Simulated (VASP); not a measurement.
Level of theory: LDA (Ceperley-Alder, Perdew-Zunger), VASP's LDA PAW potentials (set 64) (plane waves; VASP).

A VASP calculation is set up with these files.

### KPOINTS
```
Regular mesh
0
G
11 11 9
0 0 0
```

**INCAR**
```
# general
SYSTEM   =  ZrB2
PREC     =  Accurate
ENCUT    =  620
LREAL    =  F
LASPH    =  T

# electronic loop
EDIFF    =  1E-6
NELM     =  100
ALGO     =  Normal
LMAXMIX  =  4

# smearing
ISMEAR   =  1
SIGMA    =  0.1

# ions
IBRION   =  2
NSW      =  40
ISIF     =  3
EDIFFG   =  -0.02
PSTRESS  =  200

# output
LWAVE    =  F
LCHARG   =  F
```

### POSCAR
```
ZrB2
1
    1.5493798605    -2.6836051167     0.0000000000
    1.5493798605     2.6836051167     0.0000000000
    0.0000000000     0.0000000000     3.4463675928
Zr B
1 2
Direct
  0.0000000000   0.0000000000   0.0000000000
  0.3333330000   0.6666670000   0.5000000000
  0.6666670000   0.3333330000   0.5000000000
```

POTCAR, in this order: Zr_sv B (LDA.64 set). Program: vasp_std.

Energy and stress use the plane-wave basis of the starting cell.

### Question
Estimate the energy per atom (σ→0), volume per atom, band gap (on the k-mesh).

### Answer

| Quantity | Value |
|---|---|
| energy per atom (σ→0) | -880.4 kJ/mol of atoms |
| band gap (on the k-mesh) | none (metal, semimetal or under 0.01 eV) |
| volume per atom | 9.27 Å^3/atom |

### OSZICAR
```
...
       N       E                     dE             d eps       ncg     rms          rms(c)
DAV:   1    -0.273748928869E+02   -0.48920E-02   -0.10860E-02  2180   0.117E+00    0.189E-01
DAV:   2    -0.273746828575E+02    0.21003E-03   -0.70926E-04  2400   0.308E-01    0.536E-02
DAV:   3    -0.273746408301E+02    0.42027E-04   -0.20008E-04  3226   0.124E-01    0.304E-02
DAV:   4    -0.273746431443E+02   -0.23142E-05   -0.90488E-06  2518   0.276E-02    0.106E-02
DAV:   5    -0.273746444050E+02   -0.12607E-05   -0.85642E-06  3071   0.221E-02    0.784E-03
DAV:   6    -0.273746446054E+02   -0.20033E-06   -0.22863E-07  1090   0.572E-03
   6 F= -.23904978E+02 E0= -.23904956E+02  d E =-.343931E-04
```

The compound is ZrB2 in the AlB2 type structure. This run relaxes it under an external pressure of 20 GPa. F and E0 in the last line of OSZICAR therefore include the pressure-volume term, which the energy in the table leaves out. Symmetry was kept, so distortions that lower it aren't found.
